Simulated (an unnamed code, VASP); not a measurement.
**WSeS in two plane-wave programs**

One calculation is typed for both programs; each brings its own data sets. How far apart do they land? Of the first pair: The structure shown is the start of the unnamed-code relaxation below; VASP solves that cell, so the two are compared at the walk's first step.

Main program and level: unnamed code; plane waves, with VASP 6.6.1 beside it; PBE with D3(BJ).

**1. The structure**

The cell holds 6 atoms: 2 W, 2 S and 2 Se. Its edges and angles: a = 3.252 Å, b = 3.253 Å, c = 46.300 Å, α = 90.0°, β = 90.0°, γ = 120.0°. Vacuum lies along c.

**2. The unnamed code: relaxation, PBE with D3(BJ)**

The unnamed code runs on its default PAW (the set named soft_2) files.

The two programs are compared at the cell with which this relaxation starts, whose forces are those of its first step.

Input file input.yaml:

```yaml
crystal:
  lattice:
    - [3.2525, 0.0, 0.0]
    - [-1.62625, 2.8167476258, 0.0]
    - [0.0, 0.0, 46.3]
  atoms:
    - { symbol: W, position: [0.3333333333, 0.6666666667, 0.4309935205] }
    - { symbol: S, position: [0.6666666667, 0.3333333333, 0.4649028078] }
    - { symbol: S, position: [0.6666666667, 0.3333333333, 0.3970842333] }
    - { symbol: W, position: [0.6666666667, 0.3333333333, 0.5668466523] }
    - { symbol: Se, position: [0.0, 0.0, 0.6029157667] }
    - { symbol: Se, position: [0.0, 0.0, 0.5307775378] }
  periodic: [true, true, false]
kpoints:
  mp_grid: { grid: [9, 9, 1] }
hamiltonian:
  xc: pbe
  dispersion: d3bj
scf:
  occupations: { method: fermi_dirac, width: 0.02 }
relax:
  f_tol: 0.01
  max_steps: 100
  cell: {}
```

On the command line:

```bash
dft run input.yaml --threads 3 --pin off --max-ram 92160MiB --backend cuda --devices 1 --max-vram 13GiB --events-out ev --progress --plain --runs-dir out
```

Numbers of over 12 decimals in the logs are rounded to 6 here.

What it wrote:

```text
GPUs: using 1 of 1 available (devices: 1).
Engine: dft, x86_64-unknown-linux-gnu
Pseudopotentials: kind: paw
Pseudopotential: W, paw, valence charge 14, recommended cutoff 420 eV (normal), W.paw
Pseudopotential: S, paw, valence charge 6, recommended cutoff 420 eV (normal), S.paw
Pseudopotential: Se, paw, valence charge 16, recommended cutoff 420 eV (normal), Se.paw
Functional definition: PBE
  parameter kappa = 0.804
  parameter beta = 0.066725
  exchange = pbe_x(kappa = kappa, mu = beta*pi^2/3)
  correlation = pbe_c(beta = beta)
device memory: the entry about to start is reckoned to put 4.6 GiB on a device that reports 44.1 GiB free (of which the cap on the GPU budget leaves the run 13.0 GiB)
GPU FFT provider: cuFFT
GPU libraries: cuBLAS 13.8.2, cuFFT 12.4.0, cuSOLVER 12.3.4
Crystal: 6 atoms, lattice volume = 424.176 Å³
Basis set: ecut = 420 eV, 8435 PW (Γ), exchange–correlation on 48×48×640 points (8 copies of the dense FFT grid, shifted against one another)
Bands: 44, of which v1, the nominal top of the filled ones, is band 36 counted from 1 (35 counted from 0)
Symmetry: 6 space group operations
Space group: P3m1 (ITA 156), of the structure as read, at distance tolerance 7.5e-5 Å
k-points: 12 of 81 (time reversal used)
Non-local potential: W, projectors of the file, l = 0: 3, l = 1: 2, l = 2: 2, l = 3: 1
Non-local potential: S, projectors of the file, l = 0: 2, l = 1: 2, l = 2: 2
Non-local potential: Se, projectors of the file, l = 0: 2, l = 1: 2, l = 2: 3, l = 3: 1
PAW form: soft (Blöchl's): semilocal exchange-correlation on the pseudo side does not see the compensation charge
PAW one-centre angular grid: W, 590 points (default); XC on 64 Gauss nodes
PAW one-centre angular grid: S, 110 points (default); XC on 64 Gauss nodes
PAW one-centre angular grid: Se, 590 points (default); XC on 64 Gauss nodes
Initial density: superposition of atomic densities (neutral atoms: chi_scale 0, normalization atom), corrected by the library's trained network
Initial wavefunctions: pseudopotential atomic-orbital guess
GPU buffer pool allocated for 184320 grid points (all kernels)
GPU transforms: local potential and band sums: pruned to the plane-wave sphere, on 24×24×320
Functional: x = pbe(κ = 0.804, μ = 0.219515), c = pbe(β = 0.066725)
SCF iter   1: F=—  HF=-33518.195862 eV  |F-HF|=—  |Δ(HF+E_count)|=         —  Δρ=2.56e-3  dr2=3.77e-2  ethr=1.77e-3  ⟨swp⟩=14.4  Hψ=3334  notcnv=0  defer=1
preconditioner: auto → Resta (q_TF=auto, 2.030 Å⁻¹)  ε∞=2.6  [insulator: Δε(μ)=1.013 eV  Ē_g=8.466 eV  σ=0.020 eV  W_gap=1.00  n_scr=28 (ndim 8)  ℏωp=10.8 eV  f_vac=0.716  D(μ)=0.00/eV (n_scr^D=0)  ε∞_Penn≈2.6  vacuum switching on, ρ_ref=5.2e-3 e/Å³]
SCF iter   2: F=—  HF=-33518.208122 eV  |F-HF|=—  |Δ(HF+E_count)|=   1.23e-2  Δρ=1.66e-3  dr2=5.08e-2  ethr=5.24e-5  ⟨swp⟩=4.4  Hψ=1413  notcnv=0  defer=18
SCF iter   3: F=—  HF=-33518.206202 eV  |F-HF|=—  |Δ(HF+E_count)|=   1.92e-3  Δρ=1.02e-3  dr2=5.09e-3  ethr=5.24e-5  ⟨swp⟩=3.8  Hψ=854  notcnv=0  defer=18
SCF iter   4: F=—  HF=-33518.208669 eV  |F-HF|=—  |Δ(HF+E_count)|=   2.47e-3  Δρ=4.87e-4  dr2=2.65e-3  ethr=7.06e-6  ⟨swp⟩=3.2  Hψ=1004  notcnv=0  defer=18
SCF iter   5: F=—  HF=-33518.208693 eV  |F-HF|=—  |Δ(HF+E_count)|=   2.39e-5  Δρ=1.04e-4  dr2=5.65e-5  ethr=3.68e-6  ⟨swp⟩=2.2  Hψ=670  notcnv=0  defer=18
SCF iter   6: F=—  HF=-33518.208798 eV  |F-HF|=—  |Δ(HF+E_count)|=   1.04e-4  Δρ=5.83e-5  dr2=4.11e-5  ethr=7.85e-8  ⟨swp⟩=3.2  Hψ=1112  notcnv=0  defer=18
SCF iter   7: F=—  HF=-33518.208798 eV  |F-HF|=—  |Δ(HF+E_count)|=   7.33e-7  Δρ=2.25e-5  dr2=4.19e-6  ethr=5.71e-8  ⟨swp⟩=2.9  Hψ=724  notcnv=0  defer=18
SCF iter   8: F=—  HF=-33518.208800 eV  |F-HF|=—  |Δ(HF+E_count)|=   1.47e-6  Δρ=7.02e-6  dr2=2.88e-7  ethr=5.82e-9  ⟨swp⟩=3.5  Hψ=1051  notcnv=0  defer=18
SCF iter   9: F=—  HF=-33518.208800 eV  |F-HF|=—  |Δ(HF+E_count)|=   3.53e-7  Δρ=3.77e-6  dr2=1.81e-7  ethr=1.39e-10  ⟨swp⟩=7.8  Hψ=2529  notcnv=0
SCF iter  10: F=-33518.208800 eV  HF=-33518.208800 eV  |F-HF|=2.96e-8  |Δ(HF+E_count)|=   7.45e-8  Δρ=2.12e-6  dr2=5.61e-8  ethr=1.39e-10  ⟨swp⟩=4.8  Hψ=2362  notcnv=0
SCF 1 converged in 10 iterations: F = -33518.208800 eV  dr2 = 5.61e-8
  greatest PAW one-centre occupation: 1.000 electrons in one spin orbital (limit 2), on the Se atom at site 5 (counted from 0), in its partial waves of l = 2
relax step   1: F+E_penalty+E_count = -33518.20880013 eV  Δ(F+E_penalty+E_count) = +0.000e0 eV  max|allowed force component| = 4.974e-1 eV/Å  Δτ_max = 0.0000 Å  P = -3.318 N/m  Ω = 424.176 Å³  fix = [c, alpha, beta]  reactions: c -0.000 N/m  (10 SCF iters, dr2 threshold 1.00e-7 eV, accepted)
[...]
relax step   5: F+E_penalty+E_count = -33518.25824497 eV  Δ(F+E_penalty+E_count) = -1.879e-3 eV  max|allowed force component| = 9.728e-3 eV/Å  Δτ_max = 0.0538 Å  P = +0.028 N/m  Ω = 415.405 Å³  energy of the carried Pulay correction = +4.151e-4 eV  fix = [c, alpha, beta]  reactions: c +0.000 N/m  (9 SCF iters, dr2 threshold 4.04e-7 eV, accepted)
[...]
relax step   6: F+E_penalty+E_count = -33518.25783025 eV  Δ(F+E_penalty+E_count) = +4.147e-4 eV  max|allowed force component| = 9.529e-3 eV/Å  Δτ_max = 0.0000 Å  P = +0.028 N/m  Ω = 415.405 Å³  fix = [c, alpha, beta]  reactions: c +0.000 N/m  stress off target by 2.79e-2 N/m on what of the cell is left free  SCF on the basis re-selected at this cell (its energy is not comparable with the rows above)  (9 SCF iters)
basis re-selected at this cell: Δ(F+E_penalty+E_count) = +4.147e-4 eV, ΔP = +0.000 N/m vs the last step (what re-selecting the basis moved, of the pressure what is left beyond the Pulay correction that the steps carried, after the strain that the cell walked since its last selection, with what the two solves' SCF thresholds leave and, on support functions, any second-order correction that the steps lacked; it is no m [...]
SCF converged after 9 iterations
Free energy (F): -33518.257830 eV
Harris-Foulkes:  -33518.257830 eV  (|F-HF|=0.00e0)
Internal energy: -33518.257830 eV  (E = F + TS)
E sigma→0 (E₀):  -33518.257830 eV
Fermi energy:    -4.545401 eV
--- Per-component energies (eV) ---
  E_band       = -2279.180880
  E_kinetic    = 1356.209314
  E_local      = -415780.529609  (includes V_loc(G=0)·N_el)
  E_nonlocal   = -1132.660023
  E_hartree    = 206976.344876
  E_xc         = -938.880420
  E_vxc        = -852.067008  (∫ρ·V_xc dr)
  E_paw        = -22148.552900  (= ΣΔE_a)
  E_vpaw       = 177.177626  (= ΣTr[D̂ρ^β])
  E_aug_tail   = -0.001319  (compensation charges beyond the density's cutoff)
  E_ewald      = 198152.145621
  E_disp       = -2.333370  (pairwise vdW)
  E_smearing   = -0.000000  (= −TS)
  E_closure    = -0.000000  (closes the sum)
  Σ components = -33518.257830   (vs F -33518.257830, Δ=0.00e0)
--- Forces (eV/Å), atoms counted from 1 ---
  atom   1  W     -0.00000000     0.00000000     0.00455508
  atom   2  S      0.00000000     0.00000000    -0.00470792
  atom   3  S      0.00000000    -0.00000000    -0.00888675
  atom   4  W      0.00000000     0.00000000     0.00775209
  atom   5  Se     0.00000000     0.00000000    -0.00824145
  atom   6  Se     0.00000000     0.00000000     0.00952853
  max |Σ_I F_I| component: 4.14e-7 eV/Å
--- 2D stress c σ (N/m, compression-positive) ---
        0.027881       0.000000       0.000000
        0.000000       0.027881       0.000000
        0.000000       0.000000       0.000000
  P = ½ c Tr σ = 0.0279 N/m
--- Band table (eV; the first three rows and the last of 12) ---
  k-point 0: bands = [... 32 lower, -6.0506, -6.0506, -5.8583, -5.0492, -2.8993, -2.8993, -2.6965, -2.6965, ... 4 higher]
  k-point 1: bands = [... 32 lower, -6.3773, -6.1663, -5.8798, -5.3308, -3.0330, -2.9604, -2.8706, -2.5488, ... 4 higher]
  k-point 2: bands = [... 32 lower, -6.6620, -6.5371, -6.2757, -6.0104, -3.4468, -3.1574, -3.0283, -2.6430, ... 4 higher]
  k-point 11: bands = [... 32 lower, -7.8744, -7.6749, -5.6904, -5.0814, -4.0345, -3.1135, -2.5171, -2.3530, ... 4 higher]
--- Relaxed structure (5 steps of the walk, 4 accepted, 1 SCFs on fresh bases) ---
  F+E_penalty+E_count = -33518.25783025 eV   max|allowed force component| = 9.529e-3 eV/Å   (the final SCF, on the basis selected at the relaxed cell)
  cell:  # Å, volume = 415.4051 Å³
    - [3.218697, 0, 0]
    - [-1.609349, 2.787473, 0]
    - [0, 0, 46.3]
  atoms:
    - { symbol: W, position: [0.333333, 0.666667, 0.432039] }
    - { symbol: S, position: [0.666667, 0.333333, 0.465554] }
    - { symbol: S, position: [0.666667, 0.333333, 0.398458] }
    - { symbol: W, position: [0.666667, 0.333333, 0.565809] }
    - { symbol: Se, position: [-3.102602605911355e-17, -1.2335811382928866e-17, 0.602739] }
    - { symbol: Se, position: [-3.2794636056085536e-17, -1.2335811382928866e-17, 0.528922] }
```

The job ended after 17 s (1 × NVIDIA H100 80GB HBM3 (shared by up to 6 runs) with 3 threads of AMD EPYC 7R13 (Zen 3), shared host; peak memory 1.1 GiB).

**3. VASP: single point, PBE with D3(BJ), start cell, pair 1**

The same cell, functional, mesh and smearing now go to VASP, with its own data sets.

Lines of VASP's logs that name or quote its potential files are left out.

Input file INCAR:

```
SYSTEM = WSeS
PREC = Accurate
ENCUT = 520
EDIFF = 1E-06
NELM = 120
ISMEAR = -1
SIGMA = 0.02
LREAL = .FALSE.
ALGO = Normal
GGA = PE
IVDW = 12
NBANDS = 24
LASPH = .TRUE.
LORBIT = 11
LWAVE = .FALSE.
LCHARG = .FALSE.
ISIF = 2
LDIPOL = .TRUE.
IDIPOL = 3
DIPOL = 0.5 0.5 0.499
LVHAR = .TRUE.
GGA_COMPAT = .FALSE.
EFERMI = MIDGAP
NELMDL = -8
KPAR = 2
```

Input file POSCAR:

```
WSeS
1.0
    3.2525000000      0.0000000000      0.0000000000
   -1.6262500000      2.8167480000      0.0000000000
    0.0000000000      0.0000000000     46.3000000000
W S Se
2 2 2
Direct
    0.3333333333      0.6666666667      0.4309935205
    0.6666666667      0.3333333333      0.5668466523
    0.6666666667      0.3333333333      0.4649028078
    0.6666666667      0.3333333333      0.3970842333
    0.0000000000      0.0000000000      0.6029157667
    0.0000000000      0.0000000000      0.5307775378
```

Input file KPOINTS:

```
Automatic mesh
0
Gamma
9 9 1
0 0 0
```

PAW data sets: W, S and Se (PBE family, release 64).

On the command line:

```bash
mpirun -np 2 vasp_std
```

What it wrote:

```text
[banner, memory and clock lines left out]
running    2 mpi-ranks, on    1 nodes
 distrk:  each k-point on    1 cores,    2 groups
 distr:  one band on    1 cores,    1 groups

 POSCAR found type information on POSCAR W S Se
 POSCAR found :  3 types and       6 ions
 LDA part: xc-table for (Slater+PW92), standard interpolation
 POSCAR, INCAR and KPOINTS ok, starting setup
 FFT: planning ... GRIDC
 FFT: planning ... GRID_SOFT
 FFT: planning ... GRID
 WAVECAR not read
 entering main loop
       N       E                     dE             d eps       ncg     rms          rms(c)
DAV:   1     0.289099291953E+03    0.28910E+03   -0.11807E+04   584   0.109E+03
DAV:   2    -0.506746006149E+01   -0.29417E+03   -0.28190E+03   912   0.206E+02
DAV:   3    -0.466511364770E+02   -0.41584E+02   -0.41338E+02   752   0.918E+01
DAV:   4    -0.477674262100E+02   -0.11163E+01   -0.11094E+01   776   0.189E+01
DAV:   5    -0.478047931103E+02   -0.37367E-01   -0.37338E-01   840   0.310E+00
DAV:   6    -0.478055618787E+02   -0.76877E-03   -0.76839E-03   792   0.479E-01
DAV:   7    -0.478056075891E+02   -0.45710E-04   -0.45707E-04   848   0.102E-01
DAV:   8    -0.478056101976E+02   -0.26084E-05   -0.26081E-05   712   0.202E-02    0.341E+01
DAV:   9    -0.456880861281E+02    0.21175E+01   -0.10818E+01   840   0.157E+01    0.147E+01
DAV:  10    -0.454273745195E+02    0.26071E+00   -0.41018E+00   784   0.110E+01    0.824E+00
DAV:  11    -0.452506854825E+02    0.17669E+00   -0.58017E-01   808   0.469E+00    0.954E-01
DAV:  12    -0.452465370220E+02    0.41485E-02   -0.69718E-02   824   0.139E+00    0.446E-01
DAV:  13    -0.452450032683E+02    0.15338E-02   -0.11493E-02   776   0.622E-01    0.375E-01
DAV:  14    -0.452446311850E+02    0.37208E-03   -0.16188E-03   808   0.235E-01    0.157E-01
[...]
DAV:  21    -0.452447852825E+02   -0.29176E-04   -0.34699E-06   648   0.547E-03    0.189E-03
DAV:  22    -0.452448128029E+02   -0.27520E-04   -0.70824E-07   544   0.289E-03    0.172E-03
DAV:  23    -0.452448276834E+02   -0.14880E-04   -0.24943E-07   488   0.180E-03    0.167E-03
DAV:  24    -0.452448379775E+02   -0.10294E-04   -0.49556E-07   520   0.165E-03    0.703E-04
DAV:  25    -0.452448422442E+02   -0.42667E-05   -0.68099E-08   456   0.106E-03    0.679E-04
DAV:  26    -0.452448456951E+02   -0.34509E-05   -0.71809E-08   440   0.750E-04    0.311E-04
DAV:  27    -0.452448474464E+02   -0.17513E-05   -0.40949E-08   416   0.549E-04    0.287E-04
DAV:  28    -0.452448480722E+02   -0.62577E-06   -0.11860E-08   376   0.300E-04
   1 F= -.47510182E+02 E0= -.47510182E+02  d E =-.538557E-12
```

Parts of OUTCAR (step 3):

```text
ion  position               nearest neighbor table
   1  0.333  0.667  0.431-   4 2.45   4 2.45   3 2.45   3 2.45   4 2.45   3 2.45
   2  0.667  0.333  0.567-   5 2.51   5 2.51   6 2.51   6 2.51   5 2.51   6 2.51
   3  0.667  0.333  0.465-   1 2.45   1 2.45   1 2.45
   4  0.667  0.333  0.397-   1 2.45   1 2.45   1 2.45
   5  0.000  0.000  0.603-   2 2.51   2 2.51   2 2.51
   6  0.000  0.000  0.531-   2 2.51   2 2.51   2 2.51

  LATTYP: Found a hexagonal cell.
 ALAT       =     3.2525000000
 C/A-ratio  =    14.2352036895

 Subroutine GETGRP returns: Found  6 space group operations
 (whereof  6 operations were pure point group operations)

The static configuration has the point symmetry C_3v.

 Found     12 irreducible k-points:

   k-points           NKPTS =     12   k-points in BZ     NKDIM =     12   number of bands    NBANDS=     24

   dimension x,y,z NGX =    24 NGY =   24 NGZ =  350
   dimension x,y,z NGXF=    48 NGYF=   48 NGZF=  700

   ENCUT  =  520.0 eV  38.22 Ry    6.18 a.u.   6.05  6.05 86.09*2*pi/ulx,y,z

   NELECT =      36.0000    total number of electrons

 k-points in reciprocal lattice and weights: Automatic mesh
   0.00000000  0.00000000  0.00000000       0.012
   0.11111111  0.00000000  0.00000000       0.074
   0.22222222 -0.00000000  0.00000000       0.074
   0.33333333  0.00000000  0.00000000       0.074
   0.44444444 -0.00000000  0.00000000       0.074
   0.11111111  0.11111111  0.00000000       0.074
   0.22222222  0.11111111  0.00000000       0.148
   0.33333333  0.11111111  0.00000000       0.148
   0.44444444  0.11111111  0.00000000       0.074
   0.22222222  0.22222222  0.00000000       0.074
   0.33333333  0.22222222  0.00000000       0.148
   0.33333333  0.33333333  0.00000000       0.025

 dipolmoment           0.000000      0.000000     -0.008041 electrons x Angstroem

 average (electrostatic) potential at core
       1 -48.6728       2 -47.8993       3 -94.2499       4 -94.2215       5 -60.5145
       6 -60.5268

 E-fermi :  -1.7095

 k-point     1 :       0.0000    0.0000    0.0000
  band No.  band energies     occupation
    ...
     14      -4.0455      2.00000
     15      -3.4300      2.00000
     16      -3.4300      2.00000
     17      -2.8794      2.00000
     18      -2.2104      2.00000
     19      -0.0935      0.00000
     20      -0.0935      0.00000
     21       0.0634      0.00000
     22       0.0634      0.00000
     23       0.8577      0.00000
    ...

 k-point     2 :       0.1111    0.0000    0.0000
  band No.  band energies     occupation
    ...
     14      -4.0615      2.00000
     15      -3.7439      2.00000
     16      -3.3893      2.00000
     17      -2.9296      2.00000
     18      -2.4700      2.00000
     19      -0.2406      0.00000
     20      -0.1749      0.00000
     21      -0.0980      0.00000
     22       0.2355      0.00000
     23       0.3887      0.00000
    ...

 k-point     3 :       0.2222   -0.0000    0.0000
  band No.  band energies     occupation
    ...
     14      -4.3235      2.00000
     15      -3.9378      2.00000
     16      -3.7452      2.00000
     17      -3.3685      2.00000
     18      -3.1077      2.00000
     19      -0.5836      0.00000
     20      -0.3705      0.00000
     21      -0.1694      0.00000
     22       0.1573      0.00000
     23       0.3468      0.00000
    ...

 Edisp (eV)   -2.26533

  Total      -2.31439    -2.31439    -0.65483     0.00000     0.00000     0.00000
  in kB      -8.74180    -8.74180    -2.47340     0.00000     0.00000     0.00000
  external pressure =       -6.65 kB  Pullay stress =        0.00 kB

  energy-cutoff  :      520.00
  volume of cell :      424.18
      direct lattice vectors                 reciprocal lattice vectors
     3.252500000  0.000000000  0.000000000     0.307455803  0.177509667  0.000000000
    -1.626250000  2.816748000  0.000000000     0.000000000  0.355019334  0.000000000
     0.000000000  0.000000000 46.300000000     0.000000000  0.000000000  0.021598272

 POSITION                                       TOTAL-FORCE (eV/Angst)
 -----------------------------------------------------------------------------------
     -0.00000      1.87783     19.95500        -0.000000     -0.000000      0.052436
      1.62625      0.93892     26.24500        -0.000000     -0.000000     -0.035478
      1.62625      0.93892     21.52500         0.000000      0.000000     -0.572138
      1.62625      0.93892     18.38500         0.000000     -0.000000      0.571963
      0.00000      0.00000     27.91500         0.000000     -0.000000      0.442484
      0.00000      0.00000     24.57500        -0.000000      0.000000     -0.459267
 -----------------------------------------------------------------------------------
    total drift:                               -0.000000     -0.000002     -0.000255

  FREE ENERGIE OF THE ION-ELECTRON SYSTEM (eV)
  ---------------------------------------------------
  free  energy   TOTEN  =       -47.5101823518 eV

  energy  without entropy=      -47.5101823518  energy(sigma->0) =      -47.51018235

 vacuum level on the upper side and lower side of the slab         2.812         2.971

 total charge
# of ion       s       p       d       tot
------------------------------------------
    1        0.540   0.650   4.124   5.315
    2        0.549   0.649   4.242   5.440
    3        1.359   2.337   0.000   3.697
    4        1.358   2.337   0.000   3.695
    5        1.475   2.368   0.073   3.916
    6        1.478   2.365   0.074   3.917
--------------------------------------------------
tot          6.759  10.707   8.513  25.979

[... 3 further parts left out ...]
```

[end of part 1 of 2]

[Lines on the potential files, build, host, timing and source positions are cut from VASP's logs without a mark.]

[Logs are printed without paths, hosts, clocks, repeated set-up lines and the standing remarks that a program may print on its own settings, such as how far it seeks lower states.]

[Hosts, paths, dates, database ids (printed as entryN), source tags and the programs' standing remarks are cut or masked in the printed files.]

[VASP runs that did not converge can be left out without a line of their own.]
